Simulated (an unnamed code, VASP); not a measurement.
## AlPt (Al-Pt-Pt-Al stack, (111) layers) in two plane-wave programs

Aim: how closely do two programs agree when they are given the same cell, functional and k mesh? The cell is taken from a series of runs on this material, whose earlier steps may have relaxed, scaled, displaced or heated it; both programs get it as it stands.

Method: plane waves, with VASP 6.6.1 beside it; PBEsol, in the unnamed code.

### Step 1. Set-up

The cell holds 4 atoms: 2 Al and 2 Pt. Cell: a = 2.768 Å, b = 2.768 Å, c = 37.379 Å, α = 90.0°, β = 90.0°, γ = 120.0°. It derives from AlPt. Vacuum lies along c.

Structure file:

```xyz
4
Lattice="2.7676 0.0000 0.0000 -1.3838 2.3968 0.0000 0.0000 0.0000 37.3793" Properties=species:S:1:pos:R:3
Al    0.0000    0.0000    5.6073
Al    0.0000    0.0000   12.1823
Pt    0.0000    1.5979    7.6676
Pt    1.3838    0.7989   10.1220
```

### Step 2. VASP: zone-centre phonons, PBEsol

Second derivatives magnify differences that forces hide, and they need a tight electronic threshold.

Lines of VASP's logs that name or quote its potential files are left out.

INCAR

```
SYSTEM = AlPt
PREC = Accurate
ENCUT = 500
EDIFF = 1E-08
NELM = 120
ISMEAR = 1
SIGMA = 0.2
LREAL = .FALSE.
ALGO = Normal
GGA = PS
NBANDS = 19
LASPH = .TRUE.
LORBIT = 11
LWAVE = .FALSE.
LCHARG = .FALSE.
ISIF = 2
IBRION = 8
GGA_COMPAT = .FALSE.
NELMDL = -8
KPAR = 2
```

POSCAR

```
AlPt
1.0
    2.7676049427      0.0000000000      0.0000000000
   -1.3838024714      2.3968161880      0.0000000000
    0.0000000000      0.0000000000     37.3792790878
Al Pt
2 2
Direct
    0.0000000000      0.0000000000      0.1500120500
    0.0000000000      0.0000000000      0.3259104513
    0.3333333333      0.6666666667      0.2051305778
    0.6666666667      0.3333333333      0.2707919235
```

KPOINTS

```
Automatic mesh
0
Gamma
6 6 1
0 0 0
```

PAW data sets: Al and Pt (PBE family, release 64).

The run is started by

```sh
$ mpirun -np 2 vasp_std
```

Numbers of over 12 decimals in the logs are rounded to 6 here.

What it wrote:

```text
[banner, memory and clock lines left out]
running    2 mpi-ranks, on    1 nodes
 distrk:  each k-point on    1 cores,    2 groups
 distr:  one band on    1 cores,    1 groups

 POSCAR found type information on POSCAR AlPt
 POSCAR found :  2 types and       4 ions
|                                                                             |
|               ----> ADVICE to this user running VASP <----                  |
|                                                                             |
|     You enforced a specific xc type in the INCAR file but a different       |
|     [... a line on the potential file left out ...]
|     I HOPE YOU KNOW WHAT YOU ARE DOING!                                     |
|                                                                             |

 LDA part: xc-table for (Slater+PW92), standard interpolation
 POSCAR, INCAR and KPOINTS ok, starting setup
 FFT: planning ... GRIDC
 FFT: planning ... GRID_SOFT
 FFT: planning ... GRID
 WAVECAR not read
 entering main loop
       N       E                     dE             d eps       ncg     rms          rms(c)
DAV:   1     0.156871660561E+03    0.15687E+03   -0.93004E+03   274   0.100E+03
DAV:   2    -0.148844126233E+02   -0.17176E+03   -0.16424E+03   395   0.189E+02
DAV:   3    -0.247078211557E+02   -0.98234E+01   -0.92155E+01   307   0.490E+01
DAV:   4    -0.249622706705E+02   -0.25445E+00   -0.25415E+00   403   0.852E+00
DAV:   5    -0.249655157762E+02   -0.32451E-02   -0.32447E-02   357   0.830E-01
DAV:   6    -0.249656312196E+02   -0.11544E-03   -0.11544E-03   414   0.141E-01
DAV:   7    -0.249656343951E+02   -0.31754E-05   -0.31753E-05   371   0.175E-02
DAV:   8    -0.249656346387E+02   -0.24364E-06   -0.24385E-06   422   0.376E-03    0.169E+01
DAV:   9    -0.241356003633E+02    0.83003E+00   -0.19541E+01   319   0.254E+01    0.118E+01
DAV:  10    -0.235899254930E+02    0.54567E+00   -0.15578E+01   284   0.179E+01    0.454E+00
DAV:  11    -0.230865716566E+02    0.50335E+00   -0.25249E+00   303   0.926E+00    0.122E+00
DAV:  12    -0.230804633966E+02    0.61083E-02   -0.84508E-02   320   0.164E+00    0.391E-01
DAV:  13    -0.230796984787E+02    0.76492E-03   -0.43972E-03   367   0.346E-01    0.321E-01
DAV:  14    -0.230787360132E+02    0.96247E-03   -0.57711E-03   320   0.450E-01    0.159E-01
[...]
DAV:  25    -0.230790605306E+02   -0.55761E-05   -0.26638E-07   265   0.106E-03    0.465E-04
DAV:  26    -0.230790624327E+02   -0.19021E-05   -0.57833E-08   271   0.641E-04    0.147E-04
DAV:  27    -0.230790632998E+02   -0.86705E-06   -0.10688E-08   236   0.319E-04    0.411E-04
DAV:  28    -0.230790636370E+02   -0.33724E-06   -0.32080E-09   220   0.246E-04    0.460E-05
DAV:  29    -0.230790637939E+02   -0.15691E-06   -0.51484E-10   202   0.114E-04    0.105E-04
DAV:  30    -0.230790638577E+02   -0.63799E-07   -0.34935E-10   187   0.903E-05    0.281E-05
DAV:  31    -0.230790638707E+02   -0.13007E-07    0.20856E-11   195   0.365E-05    0.844E-06
DAV:  32    -0.230790638780E+02   -0.72760E-08    0.24408E-11   183   0.266E-05
   1 F= -.23079064E+02 E0= -.23075430E+02  d E =-.109002E-01
 Linear response reoptimize wavefunctions to high precision
DAV:   1    -0.230790638816E+02   -0.35764E-08    0.60274E-11   200   0.187E-05
DAV:   2    -0.230790638816E+02   -0.29104E-10    0.65884E-11   203   0.109E-05
 Linear response DOF=           4
 Linear response progress:
  Degree of freedom:   1/  4
       N       E                     dE             d eps       ncg     rms          rms(c)
RMM:   1    -0.309494059915E-02   -0.30949E-02   -0.30858E-03  1423   0.342E-01
RMM:   2    -0.295027761401E-02    0.14466E-03   -0.82857E-05  1169   0.543E-02    0.390E-02
RMM:   3    -0.290043615204E-02    0.49841E-04   -0.65739E-06  1221   0.164E-02    0.234E-02
RMM:   4    -0.287471015418E-02    0.25726E-04   -0.68201E-06  1257   0.157E-02    0.180E-03
RMM:   5    -0.287407821750E-02    0.63194E-06   -0.20433E-07  1278   0.293E-03    0.101E-03
RMM:   6    -0.287372732202E-02    0.35090E-06   -0.52163E-08  1298   0.135E-03    0.263E-03
RMM:   7    -0.287341824822E-02    0.30907E-06   -0.35334E-08  1280   0.989E-04    0.177E-04
RMM:   8    -0.287336474100E-02    0.53507E-07    0.19332E-10  1306   0.240E-04    0.167E-04
RMM:   9    -0.287331288394E-02    0.51857E-07   -0.78029E-09  1302   0.134E-04    0.669E-05
RMM:  10    -0.287326318791E-02    0.49696E-07   -0.29591E-09  1279   0.820E-05    0.375E-05
RMM:  11    -0.287325651478E-02    0.66731E-08   -0.65636E-09  1349   0.281E-05    0.116E-05
 first order change of Fermi-energy   0.33738E-04
 force on displaced ion       1 direction 1 :  -1.083  -0.000  -0.000
 Linear response progress:
  Degree of freedom:   2/  4
       N       E                     dE             d eps       ncg     rms          rms(c)
RMM:   1    -0.254085228198E-01   -0.25409E-01   -0.31694E-03   729   0.790E-01
RMM:   2    -0.215723799986E-01    0.38361E-02   -0.83330E-04   421   0.168E-01    0.235E-01
RMM:   3    -0.234304814337E-01   -0.18581E-02   -0.16077E-03   461   0.223E-01    0.508E-01
RMM:   4    -0.221274435037E-01    0.13030E-02   -0.21356E-03   460   0.228E-01    0.299E-01
RMM:   5    -0.214047313956E-01    0.72271E-03   -0.36212E-04   454   0.895E-02    0.116E-01
RMM:   6    -0.214756611333E-01   -0.70930E-04   -0.10132E-04   452   0.487E-02    0.273E-02
RMM:   7    -0.214710840888E-01    0.45770E-05   -0.87773E-06   452   0.174E-02    0.182E-02
RMM:   8    -0.214542278168E-01    0.16856E-04    0.20573E-06   462   0.786E-03    0.289E-03
RMM:   9    -0.214573034098E-01   -0.30756E-05    0.11539E-06   453   0.251E-03    0.132E-03
RMM:  10    -0.214612496168E-01   -0.39462E-05    0.11209E-07   467   0.137E-03    0.686E-04
RMM:  11    -0.214633055305E-01   -0.20559E-05    0.10641E-07   466   0.940E-04    0.306E-04
RMM:  12    -0.214650736080E-01   -0.17681E-05   -0.23805E-07   475   0.580E-04    0.190E-04
RMM:  13    -0.214668890739E-01   -0.18155E-05   -0.97643E-07   479   0.605E-04    0.976E-05
RMM:  14    -0.214671952407E-01   -0.30617E-06   -0.13781E-06   485   0.344E-04    0.553E-05
RMM:  15    -0.214671814896E-01    0.13751E-07   -0.62384E-07   487   0.153E-04    0.344E-05
RMM:  16    -0.214672105111E-01   -0.29021E-07   -0.30985E-07   484   0.153E-04    0.148E-05
RMM:  17    -0.214672246611E-01   -0.14150E-07   -0.15567E-07   480   0.424E-05    0.134E-05
RMM:  18    -0.214672225438E-01    0.21172E-08   -0.10187E-08   478   0.577E-05    0.608E-06
 first order change of Fermi-energy  -0.44585E+00
 force on displaced ion       1 direction 3 :   0.000  -0.000  -6.064
 Linear response progress:
  Degree of freedom:   3/  4
       N       E                     dE             d eps       ncg     rms          rms(c)
RMM:   1    -0.230851654945E+00   -0.23085E+00   -0.23420E-01  1265   0.317E+00
RMM:   2    -0.229759847387E+00    0.10918E-02   -0.30735E-03  1147   0.373E-01    0.113E-01
RMM:   3    -0.229101626013E+00    0.65822E-03   -0.39980E-04  1194   0.117E-01    0.591E-02
RMM:   4    -0.228736614199E+00    0.36501E-03   -0.46928E-04  1225   0.115E-01    0.142E-02
RMM:   5    -0.228668455287E+00    0.68159E-04   -0.23057E-05  1236   0.320E-02    0.614E-03
RMM:   6    -0.228639588410E+00    0.28867E-04   -0.33873E-06  1280   0.983E-03    0.138E-02
RMM:   7    -0.228630030573E+00    0.95578E-05   -0.96074E-07  1298   0.562E-03    0.107E-03
RMM:   8    -0.228624063929E+00    0.59666E-05    0.15242E-07  1316   0.128E-03    0.762E-04
RMM:   9    -0.228618497141E+00    0.55668E-05   -0.16982E-07  1296   0.706E-04    0.258E-04
RMM:  10    -0.228616332423E+00    0.21647E-05    0.63946E-08  1317   0.395E-04    0.880E-05
RMM:  11    -0.228616011523E+00    0.32090E-06    0.12186E-07  1323   0.158E-04    0.101E-04
RMM:  12    -0.228616145025E+00   -0.13350E-06    0.24983E-08  1311   0.530E-05    0.146E-05
RMM:  13    -0.228616142689E+00    0.23357E-08    0.59780E-09  1334   0.159E-05    0.489E-06
 first order change of Fermi-energy   0.74946E-04
 force on displaced ion       3 direction 1 :  -1.405   0.001  -0.001
 Linear response progress:
  Degree of freedom:   4/  4
       N       E                     dE             d eps       ncg     rms          rms(c)
RMM:   1    -0.338069981242E+00   -0.33807E+00   -0.27990E-01   470   0.335E+00
RMM:   2    -0.329312857962E+00    0.87571E-02   -0.46582E-03   412   0.439E-01    0.197E-01
RMM:   3    -0.329303757418E+00    0.91005E-05   -0.46778E-04   444   0.117E-01    0.121E-01
RMM:   4    -0.330900785335E+00   -0.15970E-02   -0.13461E-03   465   0.163E-01    0.441E-01
RMM:   5    -0.330016268761E+00    0.88452E-03   -0.42856E-04   437   0.113E-01    0.161E-01
RMM:   6    -0.329552285682E+00    0.46398E-03   -0.28172E-04   463   0.705E-02    0.221E-02
RMM:   7    -0.329479594365E+00    0.72691E-04   -0.36470E-05   465   0.275E-02    0.176E-02
RMM:   8    -0.329451989745E+00    0.27605E-04   -0.52260E-06   455   0.118E-02    0.472E-03
RMM:   9    -0.329436679347E+00    0.15310E-04   -0.19492E-07   452   0.283E-03    0.192E-03
RMM:  10    -0.329424472814E+00    0.12207E-04   -0.78814E-08   467   0.171E-03    0.399E-04
RMM:  11    -0.329421566285E+00    0.29065E-05   -0.32517E-07   467   0.501E-04    0.218E-04
RMM:  12    -0.329421471948E+00    0.94337E-07   -0.90166E-07   474   0.181E-04    0.983E-05
RMM:  13    -0.329421602135E+00   -0.13019E-06   -0.20103E-07   469   0.178E-04    0.681E-05
RMM:  14    -0.329421600884E+00    0.12512E-08   -0.50483E-07   473   0.126E-04    0.280E-05
RMM:  15    -0.329421584820E+00    0.16064E-07   -0.35352E-07   474   0.113E-04    0.191E-05
RMM:  16    -0.329421592069E+00   -0.72493E-08   -0.25803E-07   486   0.699E-05    0.119E-05
RMM:  17    -0.329421538492E+00    0.53577E-07   -0.17366E-07   479   0.446E-05    0.754E-06
RMM:  18    -0.329421574551E+00   -0.36059E-07   -0.62020E-08   477   0.325E-05    0.341E-06
RMM:  19    -0.329421573188E+00    0.13630E-08   -0.80375E-08   439   0.207E-05    0.184E-06
 first order change of Fermi-energy  -0.14324E+00
 force on displaced ion       3 direction 3 :   0.000  -0.000  -9.560
 Linear response finished
```

OUTCAR, selected parts (step 2):

```text
ion  position               nearest neighbor table
   1  0.000  0.000  0.150-   3 2.61   3 2.61   3 2.61
   2  0.000  0.000  0.326-   4 2.61   4 2.61   4 2.61
   3  0.333  0.667  0.205-   1 2.61   1 2.61   1 2.61   4 2.93   4 2.93   4 2.93
   4  0.667  0.333  0.271-   2 2.61   2 2.61   2 2.61   3 2.93   3 2.93   3 2.93

  LATTYP: Found a hexagonal cell.
 ALAT       =     2.7676049427
 C/A-ratio  =    13.5060024323

 Subroutine GETGRP returns: Found 12 space group operations
 (whereof  6 operations were pure point group operations)

The static configuration has the point symmetry C_3v.
 The point group associated with its full space group is D_3d.

 Found      7 irreducible k-points:

   k-points           NKPTS =      7   k-points in BZ     NKDIM =      7   number of bands    NBANDS=     19

   dimension x,y,z NGX =    20 NGY =   20 NGZ =  280
   dimension x,y,z NGXF=    40 NGYF=   40 NGZF=  560

   ENCUT  =  500.0 eV  36.75 Ry    6.06 a.u.   5.05  5.05 68.15*2*pi/ulx,y,z

   NELECT =      26.0000    total number of electrons

 k-points in reciprocal lattice and weights: Automatic mesh
   0.00000000  0.00000000  0.00000000       0.028
   0.16666667 -0.00000000  0.00000000       0.167
   0.33333333 -0.00000000  0.00000000       0.167
   0.50000000  0.00000000  0.00000000       0.083
   0.16666667  0.16666667  0.00000000       0.167
   0.33333333  0.16666667  0.00000000       0.333
   0.33333333  0.33333333  0.00000000       0.056

 average (electrostatic) potential at core
       1 -81.2369       2 -81.2369       3 -74.9191       4 -74.9191

  Total       -0.4037614     -0.4037614     -0.0889958      0.0000000     -0.0000000     -0.0000000
  in kB       -2.6089492     -2.6089492     -0.5750563      0.0000000     -0.0000000     -0.0000000
  external PRESSURE =      -1.9309849 kB  Pullay stress =       0.0000000 kB

  energy-cutoff  :      500.00
  volume of cell :      247.95
      direct lattice vectors                 reciprocal lattice vectors
     2.767604943  0.000000000  0.000000000     0.361323245  0.208610073  0.000000000
    -1.383802471  2.396816188  0.000000000     0.000000000  0.417220146  0.000000000
     0.000000000  0.000000000 37.379279088     0.000000000  0.000000000  0.026752790

 POSITION                                       TOTAL-FORCE (eV/Angst)
 -----------------------------------------------------------------------------------
      0.00000      0.00000      5.60734        -0.000000      0.000000      0.068109
      0.00000      0.00000     12.18230         0.000000     -0.000000     -0.068109
     -0.00000      1.59788      7.66763         0.000000     -0.000000     -0.155540
      1.38380      0.79894     10.12201        -0.000000      0.000000      0.155540
 -----------------------------------------------------------------------------------
    total drift:                               -0.000000      0.000000     -0.000021

 Eigenvectors and eigenvalues of the dynamical matrix
 ----------------------------------------------------

   1 f  =    7.902755 THz    49.654472 2PiTHz  263.607519 cm-1    32.683152 meV
             X         Y         Z           dx          dy          dz
      0.000000  0.000000  5.607342    -0.000000    0.000000    0.662774
      0.000000  0.000000 12.182298    -0.000000   -0.000000    0.662774
     -0.000000  1.597877  7.667633    -0.000000    0.000000   -0.246435
      1.383802  0.798939 10.122007     0.000000   -0.000000   -0.246435

   2 f  =    7.833627 THz    49.220131 2PiTHz  261.301675 cm-1    32.397264 meV
             X         Y         Z           dx          dy          dz
      0.000000  0.000000  5.607342    -0.000000    0.000000    0.661795
      0.000000  0.000000 12.182298    -0.000000    0.000000   -0.661795
     -0.000000  1.597877  7.667633    -0.000000    0.000000   -0.249052
      1.383802  0.798939 10.122007     0.000000   -0.000000    0.249052

   3 f  =    3.328775 THz    20.915312 2PiTHz  111.035991 cm-1    13.766702 meV
             X         Y         Z           dx          dy          dz
      0.000000  0.000000  5.607342     0.545299   -0.386330   -0.000000
      0.000000  0.000000 12.182298    -0.545299    0.386330    0.000000
     -0.000000  1.597877  7.667633    -0.188555    0.133586    0.000000
      1.383802  0.798939 10.122007     0.188555   -0.133586    0.000000

   4 f  =    3.328775 THz    20.915312 2PiTHz  111.035991 cm-1    13.766702 meV
             X         Y         Z           dx          dy          dz
      0.000000  0.000000  5.607342     0.386330    0.545299    0.000000
      0.000000  0.000000 12.182298    -0.386330   -0.545299   -0.000000
     -0.000000  1.597877  7.667633    -0.133586   -0.188555    0.000000
      1.383802  0.798939 10.122007     0.133586    0.188555   -0.000000

   5 f  =    3.303530 THz    20.756689 2PiTHz  110.193889 cm-1    13.662295 meV
             X         Y         Z           dx          dy          dz
      0.000000  0.000000  5.607342    -0.540975    0.383269   -0.000000
      0.000000  0.000000 12.182298    -0.540975    0.383269    0.000000
     -0.000000  1.597877  7.667633     0.200620   -0.142135   -0.000000
      1.383802  0.798939 10.122007     0.200620   -0.142135    0.000000

   6 f  =    3.303530 THz    20.756689 2PiTHz  110.193889 cm-1    13.662295 meV
             X         Y         Z           dx          dy          dz
      0.000000  0.000000  5.607342     0.383269    0.540975    0.000000
      0.000000  0.000000 12.182298     0.383269    0.540975    0.000000
     -0.000000  1.597877  7.667633    -0.142135   -0.200620   -0.000000
      1.383802  0.798939 10.122007    -0.142135   -0.200620    0.000000

   7 f  =    3.161696 THz    19.865522 2PiTHz  105.462826 cm-1    13.075718 meV
             X         Y         Z           dx          dy          dz
      0.000000  0.000000  5.607342     0.000000    0.000000    0.249052
      0.000000  0.000000 12.182298    -0.000000    0.000000   -0.249052
     -0.000000  1.597877  7.667633     0.000000    0.000000    0.661795
      1.383802  0.798939 10.122007    -0.000000   -0.000000   -0.661795

   8 f  =    1.067281 THz     6.705921 2PiTHz   35.600647 cm-1     4.413916 meV
             X         Y         Z           dx          dy          dz
      0.000000  0.000000  5.607342    -0.188551    0.133591   -0.000000
      0.000000  0.000000 12.182298     0.188551   -0.133591    0.000000
     -0.000000  1.597877  7.667633    -0.545289    0.386344    0.000000
      1.383802  0.798939 10.122007     0.545289   -0.386344    0.000000

   9 f  =    1.067281 THz     6.705921 2PiTHz   35.600647 cm-1     4.413916 meV
             X         Y         Z           dx          dy          dz
      0.000000  0.000000  5.607342     0.133591    0.188551   -0.000000
      0.000000  0.000000 12.182298    -0.133591   -0.188551    0.000000
     -0.000000  1.597877  7.667633     0.386344    0.545289   -0.000000
      1.383802  0.798939 10.122007    -0.386344   -0.545289   -0.000000

  10 f/i=    0.000513 THz     0.003223 2PiTHz    0.017113 cm-1     0.002122 meV
             X         Y         Z           dx          dy          dz
      0.000000  0.000000  5.607342    -0.000000   -0.000000    0.246435
      0.000000  0.000000 12.182298    -0.000000   -0.000000    0.246435
     -0.000000  1.597877  7.667633    -0.000000   -0.000000    0.662774
      1.383802  0.798939 10.122007    -0.000000   -0.000000    0.662774

  11 f/i=    0.003040 THz     0.019101 2PiTHz    0.101406 cm-1     0.012573 meV
             X         Y         Z           dx          dy          dz
      0.000000  0.000000  5.607342    -0.138240   -0.203324   -0.000000
      0.000000  0.000000 12.182298    -0.138240   -0.203324   -0.000000
     -0.000000  1.597877  7.667633    -0.372766   -0.548265   -0.000000
      1.383802  0.798939 10.122007    -0.372766   -0.548265   -0.000000

  12 f/i=    0.003040 THz     0.019101 2PiTHz    0.101406 cm-1     0.012573 meV
             X         Y         Z           dx          dy          dz
      0.000000  0.000000  5.607342    -0.203324    0.138240   -0.000000
      0.000000  0.000000 12.182298    -0.203324    0.138240   -0.000000
     -0.000000  1.597877  7.667633    -0.548265    0.372766   -0.000000
      1.383802  0.798939 10.122007    -0.548265    0.372766   -0.000000

 ELASTIC MODULI CONTR FROM IONIC RELAXATION (kBar)
 Direction    XX          YY          ZZ          XY          YZ          ZX
 --------------------------------------------------------------------------------
 XX        -193.8368   -183.6826   -320.3826      0.0000     19.9131     -0.0000
 YY        -183.6826   -193.8368   -320.3826      0.0000    -19.9131      0.0000
 ZZ        -320.3826   -320.3826   -581.0311      0.0000     -0.0000     -0.0000
 XY           0.0000      0.0000      0.0000     -5.0771      0.0000     20.8876
 YZ          19.9131    -19.9131     -0.0000      0.0000    -82.2315      0.0000
 ZX          -0.0000      0.0000     -0.0000     20.8876      0.0000    -90.8234
 --------------------------------------------------------------------------------
```

[end of part 1 of 2]

[Lines on the potential files, build, host, timing and source positions are cut from VASP's logs without a mark.]

[Logs are printed without paths, hosts, clocks, repeated set-up lines and the standing remarks that a program may print on its own settings, such as how far it seeks lower states.]

[Hosts, paths, dates, database ids (printed as entryN), source tags and the programs' standing remarks are cut or masked in the printed files.]

[VASP runs that did not converge can be left out without a line of their own.]
